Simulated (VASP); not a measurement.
All values below come from PBE GGA with D4 dispersion, VASP's PBE PAW potentials (set 64) (plane waves; VASP).

VASP ran on this input.

**POSCAR**
```
EuS
1.0
  0.0000000000   2.9042738862   2.9042738862
  2.9042738862   0.0000000000   2.9042738862
  2.9042738862   2.9042738862   0.0000000000
Eu S
1 1
Direct
  0.0000000000   0.0000000000   0.0000000000
  0.5000000000   0.5000000000   0.5000000000
```

**KPOINTS**
```
K-points
0
Gamma
8 8 8
0 0 0
```

**INCAR**
```
ALGO=Normal
EDIFF=1E-7
ENCUT=520
GGA=PE
ISIF=2
ISMEAR=0
IVDW=13
LASPH=T
LCHARG=F
LMAXMIX=6
LREAL=F
LWAVE=F
NELM=100
PREC=Accurate
SIGMA=0.05
SYSTEM=EuS
```

POTCAR, in this order: Eu_2 S (PBE.64 set). Program: vasp_std.

Output of the run:

File OSZICAR:
```
       N       E                     dE             d eps       ncg     rms          rms(c)
DAV:   1     0.697991996325E+02    0.69799E+02   -0.61087E+03   670   0.113E+03
DAV:   2    -0.464132765882E+01   -0.74441E+02   -0.70778E+02   958   0.298E+02
DAV:   3    -0.107927548182E+02   -0.61514E+01   -0.59934E+01  1050   0.662E+01
DAV:   4    -0.108917546552E+02   -0.99000E-01   -0.98791E-01  1068   0.709E+00
DAV:   5    -0.108934640193E+02   -0.17094E-02   -0.17078E-02   989   0.807E-01    0.148E+01
DAV:   6    -0.106082746050E+02    0.28519E+00   -0.85661E-01  1028   0.568E+00    0.103E+01
DAV:   7    -0.106247000422E+02   -0.16425E-01   -0.18352E-01  1100   0.291E+00    0.301E+00
DAV:   8    -0.106256476920E+02   -0.94765E-03   -0.26929E-02  1006   0.113E+00    0.107E-01
DAV:   9    -0.106259942360E+02   -0.34654E-03   -0.79336E-04   837   0.248E-01    0.113E-01
DAV:  10    -0.106263014039E+02   -0.30717E-03   -0.46442E-04   806   0.161E-01    0.671E-02
DAV:  11    -0.106262924110E+02    0.89928E-05   -0.64412E-05  1044   0.595E-02    0.196E-02
DAV:  12    -0.106262932652E+02   -0.85418E-06   -0.31798E-06   813   0.144E-02    0.159E-02
DAV:  13    -0.106262933128E+02   -0.47589E-07   -0.63380E-07  1057   0.719E-03
   1 F= -.11249130E+02 E0= -.11249130E+02  d E =-.482608E-16
```

**OUTCAR**
```
------------------------ aborting loop because EDIFF is reached ----------------------------------------
  Edisp (eV):   -0.62284
  FORCE on cell =-STRESS in cart. coord.  units (eV):
  Direction    XX          YY          ZZ          XY          YZ          ZX
  --------------------------------------------------------------------------------------
  Total      -0.00291    -0.00291    -0.00291     0.00000     0.00000    -0.00000
  in kB      -0.09513    -0.09513    -0.09513     0.00000     0.00000    -0.00000
  external pressure =       -0.10 kB  Pullay stress =        0.00 kB
  volume of cell :       48.99
      direct lattice vectors                 reciprocal lattice vectors
     0.000000000  2.904273886  2.904273886    -0.172160072  0.172160072  0.172160072
     2.904273886  0.000000000  2.904273886     0.172160072 -0.172160072  0.172160072
     2.904273886  2.904273886  0.000000000     0.172160072  0.172160072 -0.172160072
  FREE ENERGIE OF THE ION-ELECTRON SYSTEM (eV)
  ---------------------------------------------------
  free  energy   TOTEN  =       -11.2491301128 eV

  energy  without entropy=      -11.2491301128  energy(sigma->0) =      -11.24913011
```
(Selected blocks of OUTCAR.)

### OUTCAR
```
 val. band max:        2.1587001008   @ k =   0.0000   0.0000   0.0000

 cond. band min:       4.0727701187   @ k =   0.5000   0.5000   0.0000


 Fermi energy:         2.4273172914

 k-point     1 :       0.0000    0.0000    0.0000
  band No.  band energies     occupation
      1     -13.7632      2.00000
      2     -13.7632      2.00000
      3     -13.7632      2.00000
      4      -9.0054      2.00000
      5       2.1587      2.00000
      6       2.1587      2.00000
      7       2.1587      2.00000
      8       6.2080      0.00000
      9       6.2080      0.00000
     10       6.2080      0.00000
     11       6.3061      0.00000

 k-point     2 :       0.1250    0.0000    0.0000
  band No.  band energies     occupation
      1     -13.8656      2.00000
      2     -13.7684      2.00000
      3     -13.7684      2.00000
      4      -8.8289      2.00000
      5       1.5240      2.00000
      6       1.8658      2.00000
      7       1.8658      2.00000
      8       6.2317      0.00000
      9       6.4995      0.00000
     10       6.4995      0.00000
     11       7.0848      0.00000

 k-point     3 :       0.2500    0.0000    0.0000
  band No.  band energies     occupation
      1     -14.0912      2.00000
      2     -13.7811      2.00000
      3     -13.7811      2.00000
      4      -8.4113      2.00000
      5       0.4087      2.00000
      6       1.3115      2.00000
      7       1.3115      2.00000
      8       6.4672      0.00000
      9       7.2954      0.00000
     10       7.2954      0.00000
     11       8.5774      0.00000

 k-point     4 :       0.3750    0.0000    0.0000
  band No.  band energies     occupation
      1     -14.2931      2.00000
      2     -13.7937      2.00000
      3     -13.7937      2.00000
      4      -7.9939      2.00000
      5      -0.4701      2.00000
      6       0.8786      2.00000
      7       0.8786      2.00000
      8       7.1410      0.00000
      9       8.4625      0.00000
...
```

The 4f electrons are frozen in the core of the lanthanide potential, so 4f levels, which can set the real gap, and their magnetism are missing.

The compound is EuS in the rock salt structure. It was relaxed first, which changed the volume by -8 %.
